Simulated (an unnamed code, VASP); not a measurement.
LaSeI in VASP and in the unnamed code

```
La Se I
1.0
     4.59809    0.00000    0.00000
    -2.29904    3.90398    0.00000
     0.00000    0.00000   32.00000
La Se I
1 1 1
Direct
  0.00000 0.00000 0.50857
  0.33333 0.66667 0.54796
  0.66667 0.33333 0.44347
```

Change from the starting cell: strain along x +0.020, atoms relaxed.

Alike in both runs: task relaxation of the atoms; functional PBE; dispersion D3(BJ); k mesh 6 × 6 × 1; occupations gaussian, width 0.02 eV; no spin polarisation.

|  | VASP | unnamed code |
| --- | --- | --- |
| version | VASP 6.6.1 | unnamed code |
| potentials or method | VASP PAW PBE potentials, release 64 (La, Se, I) | scalar-relativistic, plane waves, PAW |
| plane-wave cutoff (eV) | 520 | 420 |
| valence electrons in the cell | 24 | 44 |

|  | VASP | unnamed code | unnamed code less VASP |
| --- | --- | --- | --- |
| gap on the k mesh at the Fermi level, each at its own relaxed structure (eV) | 3.09 | 3.08 | -0.017 |
| energy change over the relaxation (meV/atom) | -2 | -2 | 0.0 |

The two sets of potentials don't hold the same shells in valence. The unnamed code warned: «stress_scf_threshold_loose».

Caveats: spin-orbit coupling is left out, which moves the levels of the heavy elements.

Time and hardware:

|  | VASP | unnamed code |
| --- | --- | --- |
| wall time | not given | 63 s |
| run on | 1 core | 2 threads |
| processor | Intel Xeon Platinum 8488C (Sapphire Rapids) | Arm Neoverse V1 |
| launch command | `mpirun -np 1 vasp_std > vasp.out` | `dft run input.yaml --threads 2 --pin off --max-ram 4096MiB --backend cpu --events-out ev --progress --plain --runs-dir out` |

Each run was timed once on a shared host, so it is rough. The unnamed code's time covers its whole relaxation, of 4 steps. The unnamed code was a development build. These times show the scale of the cost.
